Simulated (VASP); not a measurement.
Level of theory: PBE GGA, VASP's PBE PAW potentials (set 64) (plane waves; VASP).

A VASP calculation is set up with these files.

**INCAR**
```
# general
SYSTEM   =  SnS2
PREC     =  Normal
ENCUT    =  400
LREAL    =  .FALSE.   # projection in real space or not
LASPH    =  .TRUE.

# electronic loop
EDIFF    =  1E-5
NELM     =  100   # most electronic steps
NELMIN   =  4
ALGO     =  Fast   # Davidson, then RMM-DIIS
LMAXMIX  =  4   # l cut-off of mixed one-centre charges

# smearing
ISMEAR   =  0
SIGMA    =  0.05   # width (eV)

# functional
GGA      =  PE

# ions
IBRION   =  2   # conjugate gradients
NSW      =  20   # most ionic steps
ISIF     =  2
EDIFFG   =  -0.03   # ionic stop

# output
LWAVE    =  .FALSE.
LCHARG   =  .FALSE.
```

File POSCAR:
```
SnS2
1.0
  3.7017505241   0.0000000000   0.0000000000
 -1.8508752621   3.2058102792   0.0000000000
  0.0000000000   0.0000000000   6.6187917981
Sn S
1 2
Cart
  0.0000000000   0.0000000000   0.0000000000
 -0.0000018509   2.1372079214   1.6546979495
  1.8508771129   1.0686023578   4.9640938486
```

### KPOINTS
```
Automatic mesh
0
Gamma
9 9 5
0 0 0
```

POTCAR, in this order: Sn_d S (PBE.64 set). Program: vasp_std.

**Question.** What will the output report for the number of irreducible k-points (NKPTS), largest plane-wave count, number of space-group operations, FFT grid (NGX, NGY, NGZ)?

**Answer.** 
| Property | Value |
|---|---|
| number of irreducible k-points (NKPTS) | 50 |
| largest plane-wave count | 1455 |
| number of space-group operations | 12 |
| FFT grid (NGX, NGY, NGZ) | 18 × 18 × 32 |

The compound is SnS2 in the 1T layered structure. This run relaxes the ions in a fixed cell. Symmetry was kept, so distortions that lower it aren't found.
